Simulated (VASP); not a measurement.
# HfRu (a cell with a defect) in VASP: single point with PBE

Aim: the single point of HfRu (a cell with a defect) with PBE.

All numbers are computed with VASP 6.6.1; they aren't measurements. Logs are shortened: lines on timing, memory, paths and dates and some standing lists are left out, and cuts for length are marked.

### Step 1. Starting point

The cell holds a defect, 4 atoms: a = 6.614 Å, b = 3.226 Å, c = 3.159 Å, α = 91.61°, β = 89.16°, γ = 91.41°.

The cell was built by a generator and needn't be a form met in nature.

### Step 2. Single point, PBE, collinear spin, zero start

Input file INCAR:

```
  ALGO = Fast
  EDIFF = 1E-6
  ENCUT = 520
  GGA = PE
  ISIF = 2
  ISMEAR = -1
  ISPIN = 2
  LASPH = True
  LCHARG = False
  LMAXMIX = 4
  LORBIT = 11
  LREAL = False
  LWAVE = False
  MAGMOM = 0 0 0 0
  NBANDS = 36
  NELM = 150
  PREC = Accurate
  SIGMA = 0.1016
```

Input file KPOINTS:

```
k-points
0
Gamma
  3 6 6
```

Input file POSCAR:

```
HfRu
1.0
    6.6129980000     -0.0799210000      0.0466490000
   -0.0399600000      3.2251140000     -0.0446530000
    0.0233240000     -0.0446530000      3.1586070000
Hf Ru
2 2
Direct
    0.2604320000      0.4946430000      0.5025960000
    0.9958580000      0.9859900000      0.0072130000
    0.7523290000      0.5199240000      0.4986590000
    0.4829490000      0.9824730000      0.9959420000
```

Potentials or basis: VASP PAW PBE potentials, release 64 (Hf_pv, Ru_pv).

Run with:

```console
> cat potpaw_PBE.64/Hf_pv/POTCAR potpaw_PBE.64/Ru_pv/POTCAR > POTCAR
> mpirun -np 1 vasp_std > vasp.out
```

OUTCAR:

```text
EDIFF = 1E-6
   ENCUT = 520
   GGA = PE
   ISIF = 2
   ISMEAR = -1
   ISPIN = 2
   LASPH = True
   LORBIT = 11
   LREAL = False
   NELM = 150
   PREC = Accurate

 ion  position               nearest neighbor table
   1  0.260  0.495  0.503-   4 2.62   4 2.68   4 2.71   4 2.77   2 2.83   2 2.83   2 2.87   2 2.89
                             3 3.25   3 3.36
   2  0.996  0.986  0.007-   3 2.68   3 2.69   3 2.81   1 2.83   1 2.83   1 2.87   1 2.89   3 2.92
                             4 3.22   4 3.39
   3  0.752  0.520  0.499-   2 2.68   2 2.69   4 2.79   2 2.81   4 2.88   4 2.91   2 2.92   4 2.93
                             1 3.25   1 3.36
   4  0.483  0.982  0.996-   1 2.62   1 2.68   1 2.71   1 2.77   3 2.79   3 2.88   3 2.91   3 2.93
                             2 3.22   2 3.39

  LATTYP: Found a triclinic cell.
 ALAT       =     3.2256706287
 B/A-ratio  =     1.4191778524
 C/A-ratio  =     3.4258032146
 COS(alpha) =     0.0004345176
 COS(beta)  =     0.5530555933
 COS(gamma) =     0.7240004528

  Lattice vectors:

 A1 = (   0.0399600000,  -3.2251140000,   0.0446530000)
 A2 = (   0.0632840000,  -3.2697670000,   3.2032600000)
 A3 = (  -6.5797260000,  -6.2810010000,  -6.2745570000)

Analysis of symmetry for initial positions (statically):
=====================================================================
 Subroutine PRICEL returns:
 Original cell was already a primitive cell.

 Routine SETGRP: Setting up the symmetry group for a
 triclinic supercell.

 Subroutine GETGRP returns: Found  1 space group operations
 (whereof  1 operations were pure point group operations)
 out of a pool of  2 trial point group operations.

The static configuration has the point symmetry C_1 .

Analysis of symmetry for dynamics (positions and initial velocities):
=====================================================================
 Subroutine PRICEL returns:
 Original cell was already a primitive cell.

 Routine SETGRP: Setting up the symmetry group for a
 triclinic supercell.

 Subroutine GETGRP returns: Found  1 space group operations
 (whereof  1 operations were pure point group operations)
 out of a pool of  2 trial point group operations.

The dynamic configuration has the point symmetry C_1 .

Analysis of structural, dynamic, and magnetic symmetry:
=====================================================================
 Subroutine PRICEL returns:
 Original cell was already a primitive cell.

 Routine SETGRP: Setting up the symmetry group for a
 triclinic supercell.

 Subroutine GETGRP returns: Found  1 space group operations
 (whereof  1 operations were pure point group operations)
 out of a pool of  2 trial point group operations.

The overall configuration has the point symmetry C_1 .

 Subroutine INISYM returns: Found  1 space group operations
 (whereof  1 operations are pure point group operations),
 and found     1 'primitive' translations

----------------------------------------------------------------------------------------

                                     Primitive cell

  volume of cell :      67.3391

  direct lattice vectors                    reciprocal lattice vectors
     6.612998000 -0.079921000  0.046649000     0.151247504  0.001858896 -0.001090573
    -0.039960000  3.225114000 -0.044653000     0.003717839  0.310172954  0.004357439
     0.023324000 -0.044653000  3.158607000    -0.002181193  0.004357439  0.316672966

  length of vectors
     6.613645443  3.225670629  3.159008718     0.151262858  0.310225839  0.316710455

  position of ions in fractional coordinates (direct lattice)
     0.260432000  0.494643000  0.502596000
     0.995858000  0.985990000  0.007213000
     0.752329000  0.519924000  0.498659000
     0.482949000  0.982473000  0.995942000

  ion indices of the primitive-cell ions
   primitive index   ion index
                 1           1
                 2           2
                 3           3
                 4           4

----------------------------------------------------------------------------------------

 KPOINTS: k-points

Automatic generation of k-mesh.
 Grid dimensions read from file:
 generate k-points for:    3    6    6

 Generating k-lattice:

  Cartesian coordinates                     Fractional coordinates (reciprocal lattice)
     0.050415835  0.000619632 -0.000363524     0.333333333 -0.000000000  0.000000000
     0.000619640  0.051695492  0.000726240    -0.000000000  0.166666667 -0.000000000
    -0.000363532  0.000726240  0.052778828     0.000000000 -0.000000000  0.166666667

  Length of vectors
     0.050420953  0.051704307  0.052785076

  Shift w.r.t. Gamma in fractional coordinates (k-lattice)
     0.000000000  0.000000000  0.000000000

 Subroutine IBZKPT returns following result:
 ===========================================

 Found     56 irreducible k-points:

 Following reciprocal coordinates:
            Coordinates               Weight
  0.000000  0.000000  0.000000      1.000000
  0.333333  0.000000 -0.000000      2.000000
  0.000000  0.166667  0.000000      2.000000
  0.333333  0.166667  0.000000      2.000000
 -0.333333  0.166667  0.000000      2.000000
  0.000000  0.333333 -0.000000      2.000000
[... 16 lines left out ...]
 -0.000000 -0.333333  0.166667      2.000000
  0.333333 -0.333333  0.166667      2.000000
 [... further k-points ...]
   k-points           NKPTS =     56   k-points in BZ     NKDIM =     56   number of bands    NBANDS=     36
   number of dos      NEDOS =    301   number of ions     NIONS =      4
   total plane-waves  NPLWV =  28800
   dimension x,y,z NGX =    50 NGY =   24 NGZ =   24
   dimension x,y,z NGXF=   100 NGYF=   48 NGZF=   48
   ions per type =               2   2
   NGX,Y,Z   is equivalent  to a cutoff of  12.57, 12.37, 12.63 a.u.
   NGXF,Y,Z  is equivalent  to a cutoff of  25.14, 24.74, 25.26 a.u.
 SYSTEM =  unknown system
   PREC   = accura    normal or accurate (medium, high low for compatibility)
   ISTART =      0    job   : 0-new  1-cont  2-samecut
   ICHARG =      2    charge: 1-file 2-atom 10-const
   ISPIN  =      2    spin polarized calculation?
   LNONCOLLINEAR =      F non collinear calculations
   LSORBIT =      F    spin-orbit coupling
   LASPH  =      T    aspherical Exc in radial PAW
   ENCUT  =  520.0 eV  38.22 Ry    6.18 a.u.  12.30  6.00  5.87*2*pi/ulx,y,z
   NELM   =    150;   NELMIN=  2; NELMDL= -5     # of ELM steps
   EDIFF  = 0.1E-05   stopping-criterion for ELM
   LREAL  =      F    real-space projection
   EDIFFG = 0.1E-04   stopping-criterion for IOM
   NSW    =      0    number of steps for IOM
   IBRION =     -1    ionic relax: 0-MD 1-quasi-New 2-CG
   NFREE  =      0    steps in history (QN), initial steepest desc. (CG)
   ISIF   =      2    stress and relaxation
   ISYM   =      2    0-nonsym 1-usesym 2-fastsym
   POTIM  = 0.5000    time-step for ionic-motion
   TEBEG  =    0.0;   TEEND  =   0.0 temperature during run
   PSTRESS=    0.0 pullay stress
   NELECT =      48.0000    total number of electrons
   NUPDOWN=      -1.0000    fix difference up-down
   EMIN   =  10.00;   EMAX   =-10.00  energy-range for DOS
   EFERMI =   0.00;   METHOD = LEGACY
   ISMEAR =    -1;   SIGMA  =   0.10  broadening in eV -4-tet -1-fermi 0-gaus
   EFERMI_NEDOS =   21; number of points for ismear=-14 and -15
   IALGO  =     68    algorithm
   IMIX   =      4    mixing-type and parameters
     AMIX     =   0.40;   BMIX     =  1.00
     AMIX_MAG =   1.60;   BMIX_MAG =  1.00
  volume/ion in A,a.u.               =      16.83       113.61
  Fermi-wavevector in a.u.,A,eV,Ry     =   1.462400  2.763535 29.097596  2.138613
  Thomas-Fermi vector in A             =   2.578618
   LORBIT       =     11    0 simple, 1 ext, 2 COOP (PROOUT), +10 PAW based schemes
   GGA     = PE    functional components
   LHFCALC =     F    Hartree Fock is set to
   AEXX    =    0.0000 exact exchange contribution
   IVDW    =     0    specifies the selected vdW correction
   LEPSILON=     F    determine dielectric tensor
   LRPA    =     F    only Hartree local field effects (RPA)
 spin polarized calculation
 RMM-DIIS sequential band-by-band and
  energy-cutoff  :      520.00
  volume of cell :       67.34
 maximum number of plane-waves:      1834
 NGX is ok and might be reduce to    50
   NGX = 25   NGY = 11   NGZ = 11

 number of electron      48.0000002 magnetization      -0.0000028

 number of electron      48.0000002 magnetization       0.0000035

 Free energy of the ion-electron system (eV)
  ---------------------------------------------------
  ext. energy  EPLUGINS =         0.00000000
  ---------------------------------------------------
  free energy    TOTEN  =       -38.51778592 eV

  energy without entropy =      -38.35896975  energy(sigma->0) =      -38.43837783

 E-fermi :   7.9777     XC(G=0): -12.7154

 val. band max:        7.9754895031   @ k =  -0.3333  -0.1667   0.3333
 cond. band min:       7.9821739150   @ k =  -0.0000   0.0000   0.5000
 fundamental gap:      0.0066844118
 Fermi energy:         7.9777174080

 spin component 1

 k-point     1 :       0.0000    0.0000    0.0000
  band No.  band energies     occupation
      1     -34.4742      1.00000
      2     -34.3869      1.00000
      3     -34.3588      1.00000
      4     -34.2743      1.00000
      5     -34.2165      1.00000
      6     -34.1974      1.00000
[... 28 lines left out ...]
     35      15.2028      0.00000
     36      16.7780      0.00000
[... 866 lines left out ...]
      6     -34.2229      1.00000
[... 28 lines left out ...]
     35      16.4893      0.00000
     36      17.2932      0.00000

 [... further k-points ...]

 spin component 2

 k-point     1 :       0.0000    0.0000    0.0000
  band No.  band energies     occupation
      1     -34.4742      1.00000
      2     -34.3869      1.00000
      3     -34.3587      1.00000
      4     -34.2743      1.00000
      5     -34.2165      1.00000
      6     -34.1974      1.00000
[... 28 lines left out ...]
     35      15.2028      0.00000
     36      16.7778      0.00000
[... 866 lines left out ...]
      6     -34.2229      1.00000
[... 28 lines left out ...]
     35      16.4893      0.00000
     36      17.2917      0.00000

 [... further k-points ...]
[... 5 lines left out ...]
  --------------------------------------------------------------------------------------
  -------------------------------------------------------------------------------------
  Total        0.6498098      2.5392292      4.0191667      0.9881740      0.8913161     -0.4214479
  in kB       15.4607080     60.4150382     95.6266990     23.5112958     21.2067886    -10.0273712
  external PRESSURE =      57.1674817 kB  Pullay stress =       0.0000000 kB

 VOLUME and BASIS-vectors are now :
 -----------------------------------------------------------------------------
  energy-cutoff  :      520.00
  volume of cell :       67.34
      direct lattice vectors                 reciprocal lattice vectors
     6.612998000 -0.079921000  0.046649000     0.151247504  0.001858896 -0.001090573
    -0.039960000  3.225114000 -0.044653000     0.003717839  0.310172954  0.004357439
     0.023324000 -0.044653000  3.158607000    -0.002181193  0.004357439  0.316672966

 POSITION                                       TOTAL-FORCE (eV/Angst)
 -----------------------------------------------------------------------------------
      1.71419      1.55202      1.57756         1.755742     -0.075736     -0.084357
      6.54638      3.10002      0.02521        -2.740675      0.169866     -0.018366
      4.96600      1.59442      1.58695         0.583106     -0.228708      0.023993
      3.17771      3.08552      3.12445         0.401828      0.134578      0.078730
 -----------------------------------------------------------------------------------
    total drift:                               -0.000380     -0.000091     -0.000228

  FREE ENERGIE OF THE ION-ELECTRON SYSTEM (eV)
  ---------------------------------------------------
  free  energy   TOTEN  =       -38.5177859169 eV

  energy  without entropy=      -38.3589697501  energy(sigma->0) =      -38.43837783

 total charge

# of ion       s       p       d       tot
------------------------------------------
    1        0.434   6.508   1.858   8.800
    2        0.420   6.495   1.794   8.710
    3        0.347   6.194   6.001  12.542
    4        0.361   6.208   6.036  12.605
--------------------------------------------------
tot          1.562  25.405  15.689  42.656

 magnetization (x)

# of ion       s       p       d       tot
------------------------------------------
    1       -0.000   0.000  -0.000   0.000
    2        0.000   0.000  -0.000   0.000
    3        0.000  -0.000   0.000   0.000
    4        0.000  -0.000   0.000   0.000
--------------------------------------------------
tot          0.000   0.000   0.000   0.000
```

Wall time 4.1 min (1 thread of AMD EPYC 7R13 (Zen 3), shared host); peak memory 0.29 GiB.

Results:

```
Free energy                                           : -38.5178 eV
Pressure                                              : 5.7 GPa
Largest force                                         : 2.746 eV/Å
Band gap on the k mesh                                : none (metal or under the smearing width)
Net moment                                            : 0.00 μB per cell
Valence electrons inside the program's atomic spheres : Hf 8.80, 8.71; Ru 12.54, 12.61
```

Forces in eV/Å, atoms in the order of the input:
```
Hf   1.756 -0.076 -0.084
Hf  -2.741  0.170 -0.018
Ru   0.583 -0.229  0.024
Ru   0.402  0.135  0.079
```

Levels at points of the mesh, in eV from the Fermi level:
Spin up:
| k point | band 22 | band 23 | band 24 | band 25 | band 26 | band 27 |
| --- | --- | --- | --- | --- | --- | --- |
| (0.00, 0.00, 0.00) | -1.23 | -0.54 | -0.33 | 0.09 | 0.46 | 1.91 |
| (0.00, 0.50, 0.00) | -0.36 | -0.20 | 0.06 | 0.97 | 1.32 | 1.66 |
| (0.00, 0.00, 0.50) | -0.58 | -0.01 | 0.00 | 1.27 | 1.50 | 1.93 |
| (0.00, 0.50, 0.50) | -1.04 | 0.46 | 0.63 | 0.74 | 0.85 | 1.96 |
Spin down:
| k point | band 21 | band 22 | band 23 | band 24 | band 25 | band 26 | band 27 | band 28 |
| --- | --- | --- | --- | --- | --- | --- | --- | --- |
| (0.00, 0.00, 0.00) | -1.23 | -1.23 | -0.54 | -0.33 | 0.09 | 0.46 | 1.91 | 2.31 |
| (0.00, 0.50, 0.00) | -0.52 | -0.36 | -0.20 | 0.06 | 0.97 | 1.32 | 1.66 | 2.05 |
| (0.00, 0.00, 0.50) | -0.65 | -0.58 | -0.01 | 0.00 | 1.27 | 1.50 | 1.93 | 2.10 |
| (0.00, 0.50, 0.50) | -1.17 | -1.04 | 0.46 | 0.63 | 0.74 | 0.85 | 1.96 | 2.40 |

Spin-orbit coupling is left out, which matters for the levels of Hf.
